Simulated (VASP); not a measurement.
These are LDA (Ceperley-Alder, Perdew-Zunger), VASP's LDA PAW potentials (set 64) (plane waves; VASP) values and carry that method's errors.

VASP ran on this input.

File POSCAR:
```
TiS2
1.0
  1.6532061413  -2.8634373712   0.0000000000
  1.6532061413   2.8634373712   0.0000000000
  0.0000000000   0.0000000000   5.4505216092
Ti S
1 2
Cartesian
  0.0000000000   0.0000000000   0.0000000000
  1.6532061413   0.9544810327   1.4260320301
  1.6532061413  -0.9544810327   4.0244895791
```

**INCAR**
```
ALGO  =  Normal
EDIFF  =  1E-6
EDIFFG  =  -0.02
ENCUT  =  400
IBRION  =  2
ISIF  =  3
ISMEAR  =  1
LASPH  =  .TRUE.
LCHARG  =  .FALSE.
LMAXMIX  =  4
LREAL  =  .FALSE.
LWAVE  =  .FALSE.
NELM  =  100
NSW  =  60
PREC  =  Accurate
SIGMA  =  0.1
SYSTEM  =  TiS2
```

**KPOINTS**
```
Automatic mesh
0
gamma
 10 10 5
0 0 0
```

POTCAR, in this order: Ti_sv S (LDA.64 set). Program: vasp_std.

What will the output report for the number of irreducible k-points (NKPTS), largest plane-wave count, number of space-group operations, FFT grid (NGX, NGY, NGZ)?

```json
{
  "number of irreducible k-points (NKPTS)": "58",
  "largest_plane_wave_count": "960",
  "number_of_space_group_operations": "12",
  "FFT grid (NGX, NGY, NGZ)": "24 × 24 × 36"
}
```

The compound is TiS2 in the 1T layered structure. This run relaxes it. Symmetry was kept, so distortions that lower it aren't found. The start is the result of an earlier pass.
